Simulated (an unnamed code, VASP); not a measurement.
# InS: VASP beside the unnamed code, part 2 of 3

One calculation is typed for both programs; each brings its own data sets. How far apart do they land? The cell is taken from a series of runs on this material, whose earlier steps may have relaxed, scaled, displaced or heated it; both programs get it as it stands.

VASP 6.6.1 and the unnamed code.

So far: Set-up; the unnamed code: zone-centre phonons, PBEsol, pair 1.

## (3) VASP: zone-centre phonons, PBEsol, pair 1

Level of this step: PBEsol; plane waves and PAW (In_d, S) (VASP).

The same cell, functional and mesh now go to VASP, with its own data sets.

Lines of VASP's logs that name or quote its potential files are left out.

Input file INCAR:

```
SYSTEM = InS
PREC = Accurate
ENCUT = 500
EDIFF = 1E-08
NELM = 120
ISMEAR = 0
SIGMA = 0.01
LREAL = .FALSE.
ALGO = Normal
GGA = PS
NBANDS = 25
LORBIT = 11
LWAVE = .FALSE.
LCHARG = .FALSE.
ISIF = 2
IBRION = 8
LASPH = .TRUE.
GGA_COMPAT = .FALSE.
EFERMI = MIDGAP
NELMDL = -8
KPAR = 2
```

Input file POSCAR:

```
InS
1.0
    3.7673171476      0.0000000000      0.0000000000
   -1.8836585738      3.3291758713      0.0000000000
    0.0000000000      0.0000000000     33.7000000000
In S
2 2
Direct
    0.3346200659      0.6692401318      0.3675846507
    0.3346200659      0.6692401318      0.2852343404
    0.6653799341      0.3307598682      0.4034909079
    0.6653799341      0.3307598682      0.2493280832
```

Input file KPOINTS:

```
Automatic mesh
0
Gamma
9 9 1
0 0 0
```

Potentials, in the order of the species: In_d and S (PBE family, release 64).

Started as:

```sh
mpirun -np 2 vasp_std
```

What it wrote:

```text
[banner, memory and clock lines left out]
running    2 mpi-ranks, on    1 nodes
 distrk:  each k-point on    1 cores,    2 groups
 distr:  one band on    1 cores,    1 groups

 POSCAR found type information on POSCAR InS
 POSCAR found :  2 types and       4 ions
|                                                                             |
|               ----> ADVICE to this user running VASP <----                  |
|                                                                             |
|     You enforced a specific xc type in the INCAR file but a different       |
|     [... a line on the potential file left out ...]
|     I HOPE YOU KNOW WHAT YOU ARE DOING!                                     |
|                                                                             |

 LDA part: xc-table for (Slater+PW92), standard interpolation
 POSCAR, INCAR and KPOINTS ok, starting setup
 FFT: planning ... GRIDC
 FFT: planning ... GRID_SOFT
 FFT: planning ... GRID
 WAVECAR not read
 entering main loop
       N       E                     dE             d eps       ncg     rms          rms(c)
DAV:   1     0.310555773738E+03    0.31056E+03   -0.14923E+04  1402   0.115E+03
DAV:   2     0.213921213444E+02   -0.28916E+03   -0.28471E+03  1518   0.292E+02
DAV:   3    -0.163414988234E+02   -0.37734E+02   -0.37359E+02  1677   0.130E+02
DAV:   4    -0.174806087415E+02   -0.11391E+01   -0.11370E+01  1577   0.284E+01
DAV:   5    -0.175245651073E+02   -0.43956E-01   -0.43951E-01  1881   0.501E+00
DAV:   6    -0.175260960444E+02   -0.15309E-02   -0.15309E-02  1940   0.778E-01
DAV:   7    -0.175261208844E+02   -0.24840E-04   -0.24840E-04  1971   0.108E-01
DAV:   8    -0.175261218297E+02   -0.94527E-06   -0.94536E-06  1996   0.196E-02    0.945E+00
DAV:   9    -0.168161512239E+02    0.70997E+00   -0.16725E+00  1672   0.214E+01    0.612E+00
DAV:  10    -0.167990862290E+02    0.17065E-01   -0.74145E-01  1919   0.669E+00    0.127E+00
DAV:  11    -0.167857787862E+02    0.13307E-01   -0.10276E-01  1922   0.383E+00    0.128E+00
DAV:  12    -0.167860661122E+02   -0.28733E-03   -0.95741E-03  1472   0.516E-01    0.518E-01
DAV:  13    -0.167858654593E+02    0.20065E-03   -0.17419E-03  1830   0.453E-01    0.297E-01
DAV:  14    -0.167858115742E+02    0.53885E-04   -0.71273E-04  1842   0.231E-01    0.661E-02
[...]
DAV:  25    -0.167860069236E+02   -0.28588E-05   -0.90175E-08  1149   0.115E-03    0.116E-03
DAV:  26    -0.167860075600E+02   -0.63641E-06   -0.71801E-09  1156   0.650E-04    0.519E-04
DAV:  27    -0.167860081524E+02   -0.59239E-06   -0.99086E-09  1100   0.399E-04    0.135E-04
DAV:  28    -0.167860086427E+02   -0.49031E-06   -0.80817E-09  1064   0.294E-04    0.300E-04
DAV:  29    -0.167860087538E+02   -0.11108E-06   -0.69061E-10  1124   0.173E-04    0.236E-04
DAV:  30    -0.167860088102E+02   -0.56392E-07   -0.19285E-11   996   0.128E-04    0.129E-04
DAV:  31    -0.167860088292E+02   -0.18980E-07    0.13895E-10   955   0.687E-05    0.492E-05
DAV:  32    -0.167860088365E+02   -0.73478E-08    0.26283E-10   876   0.611E-05
   1 F= -.16786009E+02 E0= -.16786009E+02  d E =0.000000E+00
 Linear response reoptimize wavefunctions to high precision
DAV:   1    -0.167860088397E+02   -0.31105E-08    0.28480E-10   957   0.313E-05
DAV:   2    -0.167860088398E+02   -0.10186E-09    0.30174E-10   824   0.204E-05
DAV:   3    -0.167860088397E+02    0.72760E-11    0.31381E-10   776   0.866E-06
 Linear response DOF=           6
 Linear response progress:
  Degree of freedom:   1/  6
       N       E                     dE             d eps       ncg     rms          rms(c)
RMM:   1    -0.230041520038E+00   -0.23004E+00   -0.62079E-02  2942   0.457E+00
RMM:   2    -0.231972190183E+00   -0.19307E-02   -0.19026E-02  3273   0.109E+00    0.116E-01
RMM:   3    -0.232096481330E+00   -0.12429E-03   -0.25836E-03  3718   0.356E-01    0.508E-02
RMM:   4    -0.231998345277E+00    0.98136E-04   -0.23661E-04  3775   0.122E-01    0.344E-02
RMM:   5    -0.231979882969E+00    0.18462E-04   -0.37076E-05  3835   0.463E-02    0.431E-03
RMM:   6    -0.231976775087E+00    0.31079E-05   -0.88755E-06  4002   0.198E-02    0.199E-03
RMM:   7    -0.231978459772E+00   -0.16847E-05   -0.13161E-06  4005   0.731E-03    0.145E-03
RMM:   8    -0.231979220604E+00   -0.76083E-06   -0.39402E-07  3930   0.344E-03    0.463E-04
RMM:   9    -0.231978677214E+00    0.54339E-06    0.29177E-07  4077   0.171E-03    0.467E-04
RMM:  10    -0.231978434116E+00    0.24310E-06   -0.18216E-07  4075   0.912E-04    0.148E-04
RMM:  11    -0.231978379349E+00    0.54767E-07    0.13306E-07  4121   0.507E-04    0.131E-04
RMM:  12    -0.231978110545E+00    0.26880E-06   -0.12633E-07  4064   0.292E-04    0.231E-05
RMM:  13    -0.231978208062E+00   -0.97516E-07    0.65220E-08  4048   0.186E-04    0.580E-05
RMM:  14    -0.231978207544E+00    0.51766E-09   -0.43844E-08  4357   0.119E-04    0.628E-05
 first order change of Fermi-energy  -0.14663E-04
 force on displaced ion       1 direction 1 :  -5.842   0.000  -0.001
 Linear response progress:
  Degree of freedom:   2/  6
       N       E                     dE             d eps       ncg     rms          rms(c)
RMM:   1    -0.230207572115E+00   -0.23021E+00   -0.64032E-02  1789   0.454E+00
RMM:   2    -0.232312582304E+00   -0.21050E-02   -0.19076E-02  2013   0.108E+00    0.115E-01
[...]
RMM:   2    -0.256092399640E+00   -0.20503E-02   -0.23733E-02  1961   0.122E+00    0.187E-01
RMM:   3    -0.255980486627E+00    0.11191E-03   -0.33000E-03  2312   0.433E-01    0.722E-02
RMM:   4    -0.255745017234E+00    0.23547E-03   -0.40880E-04  2367   0.137E-01    0.505E-02
RMM:   5    -0.255574492831E+00    0.17052E-03   -0.10332E-04  2275   0.614E-02    0.208E-02
RMM:   6    -0.255541333625E+00    0.33159E-04   -0.31992E-05  2445   0.276E-02    0.793E-03
RMM:   7    -0.255568159625E+00   -0.26826E-04   -0.76985E-06  2214   0.109E-02    0.276E-03
RMM:   8    -0.255569160509E+00   -0.10009E-05   -0.13964E-06  2444   0.549E-03    0.288E-03
RMM:   9    -0.255568905936E+00    0.25457E-06    0.11605E-06  2504   0.214E-03    0.381E-03
RMM:  10    -0.255567077130E+00    0.18288E-05    0.22950E-07  2296   0.107E-03    0.439E-03
RMM:  11    -0.255567438022E+00   -0.36089E-06    0.37607E-07  2148   0.103E-03    0.390E-03
RMM:  12    -0.255567111832E+00    0.32619E-06    0.31493E-07  2240   0.502E-04    0.417E-03
 first order change of Fermi-energy   0.60285E+00
 force on displaced ion       1 direction 3 :  -0.000   0.118 -12.442
 Linear response progress:
  Degree of freedom:   4/  6
       N       E                     dE             d eps       ncg     rms          rms(c)
RMM:   1    -0.106528874123E+00   -0.10653E+00   -0.12892E-03  4288   0.190E+00
RMM:   2    -0.101085970018E+00    0.54429E-02   -0.47690E-03  3333   0.671E-01    0.171E-01
RMM:   3    -0.101860177898E+00   -0.77421E-03   -0.14623E-03  3758   0.246E-01    0.599E-02
RMM:   4    -0.102117745670E+00   -0.25757E-03   -0.22961E-04  3698   0.952E-02    0.223E-02
RMM:   5    -0.102216787138E+00   -0.99041E-04   -0.23960E-05  3906   0.314E-02    0.944E-03
RMM:   6    -0.102210570241E+00    0.62169E-05   -0.26341E-06  3974   0.966E-03    0.435E-03
RMM:   7    -0.102212815506E+00   -0.22453E-05   -0.36960E-07  3765   0.348E-03    0.108E-03
RMM:   8    -0.102217407021E+00   -0.45915E-05   -0.13064E-07  4089   0.149E-03    0.492E-04
RMM:   9    -0.102217821780E+00   -0.41476E-06    0.10093E-06  4316   0.478E-04    0.355E-04
RMM:  10    -0.102217082616E+00    0.73916E-06    0.82676E-08  3901   0.237E-04    0.100E-04
RMM:  11    -0.102217123299E+00   -0.40682E-07   -0.10824E-06  4163   0.121E-04    0.273E-05
RMM:  12    -0.102217082177E+00    0.41122E-07   -0.20873E-08  4246   0.703E-05    0.445E-05
RMM:  13    -0.102217141201E+00   -0.59023E-07   -0.18676E-07  3881   0.586E-05    0.127E-05
RMM:  14    -0.102217144440E+00   -0.32398E-08   -0.13402E-07  4160   0.495E-05    0.106E-05
RMM:  15    -0.102217144706E+00   -0.26607E-09   -0.15237E-07  2925   0.458E-05    0.873E-06
RMM:  16    -0.102217147111E+00   -0.24050E-08   -0.16604E-07  2456   0.448E-05    0.373E-06
RMM:  17    -0.102217149652E+00   -0.25404E-08   -0.17289E-07  2389   0.445E-05    0.154E-06
RMM:  18    -0.102217150589E+00   -0.93758E-09   -0.17359E-07  2113   0.442E-05    0.870E-07
RMM:  19    -0.102217151271E+00   -0.68157E-09   -0.19132E-07  2135   0.442E-05    0.225E-07
RMM:  20    -0.102217151518E+00   -0.24704E-09   -0.18758E-07  1967   0.441E-05    0.674E-08
 first order change of Fermi-energy  -0.12158E-03
 force on displaced ion       3 direction 1 :  -5.998  -0.004   0.001
 Linear response progress:
  Degree of freedom:   5/  6
       N       E                     dE             d eps       ncg     rms          rms(c)
RMM:   1    -0.107258925935E+00   -0.10726E+00   -0.23622E-03  2591   0.191E+00
RMM:   2    -0.101458452726E+00    0.58005E-02   -0.51829E-03  2039   0.681E-01    0.175E-01
RMM:   3    -0.102261697438E+00   -0.80324E-03   -0.15089E-03  2291   0.252E-01    0.610E-02
RMM:   4    -0.102523978562E+00   -0.26228E-03   -0.22644E-04  2255   0.951E-02    0.224E-02
RMM:   5    -0.102622744043E+00   -0.98765E-04   -0.28449E-05  2384   0.331E-02    0.101E-02
RMM:   6    -0.102611183394E+00    0.11561E-04   -0.35019E-06  2407   0.993E-03    0.445E-03
RMM:   7    -0.102615397204E+00   -0.42138E-05   -0.36271E-07  2324   0.350E-03    0.131E-03
RMM:   8    -0.102619972624E+00   -0.45754E-05   -0.35570E-08  2454   0.149E-03    0.504E-04
RMM:   9    -0.102620216010E+00   -0.24339E-06    0.64942E-07  2573   0.464E-04    0.335E-04
RMM:  10    -0.102619538305E+00    0.67771E-06    0.17496E-09  2403   0.234E-04    0.131E-04
RMM:  11    -0.102619379413E+00    0.15889E-06   -0.78625E-07  2559   0.119E-04    0.285E-05
RMM:  12    -0.102619378195E+00    0.12179E-08   -0.39747E-07  2519   0.670E-05    0.257E-05
RMM:  13    -0.102619376315E+00    0.18795E-08   -0.10945E-07  2393   0.497E-05    0.155E-05
RMM:  14    -0.102619372150E+00    0.41658E-08   -0.51858E-08  2424   0.427E-05    0.663E-06
 first order change of Fermi-energy  -0.32259E-01
 force on displaced ion       3 direction 2 :   0.000  -6.035   0.118
 Linear response progress:
  Degree of freedom:   6/  6
       N       E                     dE             d eps       ncg     rms          rms(c)
RMM:   1    -0.139940599647E+00   -0.13994E+00    0.28272E-02  2476   0.196E+00
RMM:   2    -0.136743090031E+00    0.31975E-02   -0.40725E-03  2010   0.651E-01    0.214E-01
RMM:   3    -0.136894125261E+00   -0.15104E-03   -0.15305E-03  2344   0.283E-01    0.696E-02
RMM:   4    -0.136930209808E+00   -0.36085E-04   -0.18973E-04  2347   0.830E-02    0.356E-02
RMM:   5    -0.136934460844E+00   -0.42510E-05   -0.79227E-05  2420   0.472E-02    0.128E-02
RMM:   6    -0.136904266329E+00    0.30195E-04   -0.83291E-06  2390   0.160E-02    0.848E-03
RMM:   7    -0.136894843869E+00    0.94225E-05   -0.30264E-07  2364   0.484E-03    0.500E-03
RMM:   8    -0.136901213618E+00   -0.63697E-05   -0.74834E-07  2144   0.310E-03    0.172E-03
RMM:   9    -0.136900776994E+00    0.43662E-06   -0.20326E-08  2445   0.191E-03    0.811E-04
RMM:  10    -0.136899988860E+00    0.78813E-06   -0.43265E-07  2495   0.800E-04    0.752E-04
RMM:  11    -0.136900049951E+00   -0.61091E-07   -0.84972E-07  2306   0.332E-04    0.540E-04
RMM:  12    -0.136899711489E+00    0.33846E-06   -0.33005E-07  2068   0.462E-04    0.818E-04
RMM:  13    -0.136899816480E+00   -0.10499E-06   -0.42872E-07  2157   0.181E-04    0.253E-04
RMM:  14    -0.136900059920E+00   -0.24344E-06   -0.33034E-07  2437   0.302E-04    0.320E-04
RMM:  15    -0.136900250851E+00   -0.19093E-06   -0.28967E-07  2401   0.193E-04    0.142E-04
RMM:  16    -0.136900260046E+00   -0.91949E-08    0.53789E-08  2260   0.111E-04    0.763E-05
 first order change of Fermi-energy  -0.82321E+00
 force on displaced ion       3 direction 3 :   0.000   0.108  -7.670
 Linear response finished
```

From OUTCAR (step 3):

```text
ion  position               nearest neighbor table
   1  0.335  0.669  0.368-   3 2.51   3 2.51   3 2.51   2 2.78
   2  0.335  0.669  0.285-   4 2.51   4 2.51   4 2.51   1 2.78
   3  0.665  0.331  0.403-   1 2.51   1 2.51   1 2.51
   4  0.665  0.331  0.249-   2 2.51   2 2.51   2 2.51

  LATTYP: Found a base centered orthorhombic cell.
 ALAT       =     3.7673171476
 B/A-ratio  =     1.7673987832
 C/A-ratio  =     8.9453578448

 Subroutine GETGRP returns: Found  4 space group operations
 (whereof  2 operations were pure point group operations)

The static configuration has the point symmetry C_1h.
 The point group associated with its full space group is C_2v.

 Found     25 irreducible k-points:

   k-points           NKPTS =     25   k-points in BZ     NKDIM =     25   number of bands    NBANDS=     25

   dimension x,y,z NGX =    28 NGY =   28 NGZ =  250
   dimension x,y,z NGXF=    56 NGYF=   56 NGZF=  500

   ENCUT  =  500.0 eV  36.75 Ry    6.06 a.u.   6.87  6.97 61.44*2*pi/ulx,y,z

   NELECT =      38.0000    total number of electrons

 k-points in reciprocal lattice and weights: Automatic mesh
   0.00000000  0.00000000  0.00000000       0.012
   0.11111111  0.00000000  0.00000000       0.049
   0.22222222 -0.00000000  0.00000000       0.049
   0.33333333  0.00000000  0.00000000       0.049
   0.44444444 -0.00000000  0.00000000       0.049
   0.00000000  0.11111111  0.00000000       0.025
   0.11111111  0.11111111  0.00000000       0.049
   0.22222222  0.11111111  0.00000000       0.049
   0.33333333  0.11111111  0.00000000       0.049
[...]
0.00000000  0.44444444  0.00000000       0.025
   0.11111111  0.44444444  0.00000000       0.025

 average (electrostatic) potential at core
       1-103.9275       2-103.9275       3 -94.4227       4 -94.4227

  Total        0.9842689      0.2575010     -0.0322908      0.0000000      0.0000000      0.0000000
  in kB        3.7310023      0.9760919     -0.1224028      0.0000000      0.0000000      0.0000000
  external PRESSURE =       1.5282305 kB  Pullay stress =       0.0000000 kB

  energy-cutoff  :      500.00
  volume of cell :      422.67
      direct lattice vectors                 reciprocal lattice vectors
     3.767317148  0.000000000  0.000000000     0.265440886  0.150187319  0.000000000
    -1.883658574  3.329175871  0.000000000     0.000000000  0.300374639  0.000000000
     0.000000000  0.000000000 33.700000000     0.000000000  0.000000000  0.029673591

 POSITION                                       TOTAL-FORCE (eV/Angst)
 -----------------------------------------------------------------------------------
     -0.00000      2.22802     12.38760        -0.000000      0.000132     -0.005663
     -0.00000      2.22802      9.61240        -0.000000      0.000132      0.005663
      1.88366      1.10116     13.59764         0.000000     -0.000132      0.004217
      1.88366      1.10116      8.40236         0.000000     -0.000132     -0.004217
 -----------------------------------------------------------------------------------
    total drift:                               -0.000000      0.000706     -0.000236

 Eigenvectors and eigenvalues of the dynamical matrix
 ----------------------------------------------------

   1 f  =    8.894227 THz    55.884077 2PiTHz  296.679484 cm-1    36.783551 meV
             X         Y         Z           dx          dy          dz
     -0.000000  2.228018 12.387603    -0.000000   -0.017568    0.403035
     -0.000000  2.228018  9.612397    -0.000000   -0.017568   -0.403035
      1.883659  1.101158 13.597644     0.000000    0.033360   -0.579777
      1.883659  1.101158  8.402356     0.000000    0.033360    0.579777

   2 f  =    8.638467 THz    54.277089 2PiTHz  288.148245 cm-1    35.725813 meV
             X         Y         Z           dx          dy          dz
     -0.000000  2.228018 12.387603    -0.000000   -0.019227    0.329278
     -0.000000  2.228018  9.612397    -0.000000    0.019227    0.329278
      1.883659  1.101158 13.597644     0.000000    0.039751   -0.624201
      1.883659  1.101158  8.402356     0.000000   -0.039751   -0.624201

   3 f  =    7.615826 THz    47.851644 2PiTHz  254.036599 cm-1    31.496510 meV
             X         Y         Z           dx          dy          dz
     -0.000000  2.228018 12.387603     0.000000    0.329346    0.022450
     -0.000000  2.228018  9.612397     0.000000    0.329346   -0.022450
      1.883659  1.101158 13.597644    -0.000000   -0.624587   -0.030312
      1.883659  1.101158  8.402356    -0.000000   -0.624587    0.030312

   4 f  =    7.604277 THz    47.779084 2PiTHz  253.651390 cm-1    31.448750 meV
             X         Y         Z           dx          dy          dz
     -0.000000  2.228018 12.387603     0.330285   -0.000000   -0.000000
     -0.000000  2.228018  9.612397     0.330285   -0.000000    0.000000
      1.883659  1.101158 13.597644    -0.625230    0.000000    0.000000
      1.883659  1.101158  8.402356    -0.625230    0.000000   -0.000000

   5 f  =    7.555265 THz    47.471128 2PiTHz  252.016503 cm-1    31.246050 meV
             X         Y         Z           dx          dy          dz
     -0.000000  2.228018 12.387603    -0.000000   -0.307855   -0.020464
     -0.000000  2.228018  9.612397     0.000000    0.307855   -0.020464
      1.883659  1.101158 13.597644     0.000000    0.635040    0.039129
      1.883659  1.101158  8.402356    -0.000000   -0.635040    0.039129

   6 f  =    7.542380 THz    47.390174 2PiTHz  251.586730 cm-1    31.192765 meV
             X         Y         Z           dx          dy          dz
     -0.000000  2.228018 12.387603     0.310519   -0.000000   -0.000000
     -0.000000  2.228018  9.612397    -0.310519    0.000000   -0.000000
      1.883659  1.101158 13.597644    -0.635278    0.000000    0.000000
      1.883659  1.101158  8.402356     0.635278   -0.000000    0.000000

   7 f  =    4.035473 THz    25.355622 2PiTHz  134.608876 cm-1    16.689366 meV
             X         Y         Z           dx          dy          dz
     -0.000000  2.228018 12.387603    -0.000000    0.000961   -0.580568
     -0.000000  2.228018  9.612397     0.000000    0.000961    0.580568
      1.883659  1.101158 13.597644     0.000000   -0.000771   -0.403658
      1.883659  1.101158  8.402356    -0.000000   -0.000771    0.403658

   8 f  =    1.262055 THz     7.929725 2PiTHz   42.097620 cm-1     5.219437 meV
             X         Y         Z           dx          dy          dz
     -0.000000  2.228018 12.387603    -0.635278    0.000000   -0.000000
     -0.000000  2.228018  9.612397     0.635278   -0.000000   -0.000000
      1.883659  1.101158 13.597644    -0.310519    0.000000   -0.000000
      1.883659  1.101158  8.402356     0.310519   -0.000000   -0.000000

   9 f  =    1.245376 THz     7.824926 2PiTHz   41.541262 cm-1     5.150458 meV
             X         Y         Z           dx          dy          dz
     -0.000000  2.228018 12.387603    -0.000000   -0.636281    0.001476
     -0.000000  2.228018  9.612397     0.000000    0.636281    0.001476
      1.883659  1.101158 13.597644    -0.000000   -0.308454    0.000734
      1.883659  1.101158  8.402356     0.000000    0.308454    0.000734

  10 f/i=    0.001192 THz     0.007487 2PiTHz    0.039745 cm-1     0.004928 meV
             X         Y         Z           dx          dy          dz
     -0.000000  2.228018 12.387603     0.625230    0.000000   -0.000000
     -0.000000  2.228018  9.612397     0.625230    0.000000   -0.000000
      1.883659  1.101158 13.597644     0.330285    0.000000   -0.000000
      1.883659  1.101158  8.402356     0.330285    0.000000   -0.000000

  11 f/i=    0.007275 THz     0.045711 2PiTHz    0.242672 cm-1     0.030088 meV
             X         Y         Z           dx          dy          dz
     -0.000000  2.228018 12.387603     0.000000    0.001552    0.625424
     -0.000000  2.228018  9.612397     0.000000   -0.001552    0.625424
      1.883659  1.101158 13.597644     0.000000    0.000578    0.329912
      1.883659  1.101158  8.402356     0.000000   -0.000578    0.329912

  12 f/i=    0.007476 THz     0.046970 2PiTHz    0.249357 cm-1     0.030916 meV
             X         Y         Z           dx          dy          dz
     -0.000000  2.228018 12.387603    -0.000000    0.625477    0.000391
     -0.000000  2.228018  9.612397    -0.000000    0.625477   -0.000391
      1.883659  1.101158 13.597644    -0.000000    0.329815    0.000296
      1.883659  1.101158  8.402356    -0.000000    0.329815   -0.000296

 ELASTIC MODULI CONTR FROM IONIC RELAXATION (kBar)
 Direction    XX          YY          ZZ          XY          YZ          ZX
 --------------------------------------------------------------------------------
 XX        -100.0828    -40.8764    -73.4785     -0.0000     -0.0000      0.0000
 YY         -40.8764    -98.8203    -75.0265      0.0000      0.0000     -0.0000
 ZZ         -73.4785    -75.0265   -250.5316      0.0000     -0.0000      0.0000
 XY          -0.0000      0.0000      0.0000    -30.1222      0.0000      0.0000
 YZ          -0.0000      0.0000     -0.0000      0.0000    -87.8413     -0.0000
 ZX           0.0000     -0.0000      0.0000     -0.0000     -0.0000   -102.2490
 --------------------------------------------------------------------------------
```

(Continued in part 3 of 3.)

[Lines on the potential files, build, host, timing and source positions are cut from VASP's logs without a mark.]

[Logs are printed without paths, hosts, clocks, repeated set-up lines and the standing remarks that a program may print on its own settings, such as how far it seeks lower states.]

[Hosts, paths, dates, database ids (printed as entryN), source tags and the programs' standing remarks are cut or masked in the printed files.]

[VASP runs that did not converge can be left out without a line of their own.]
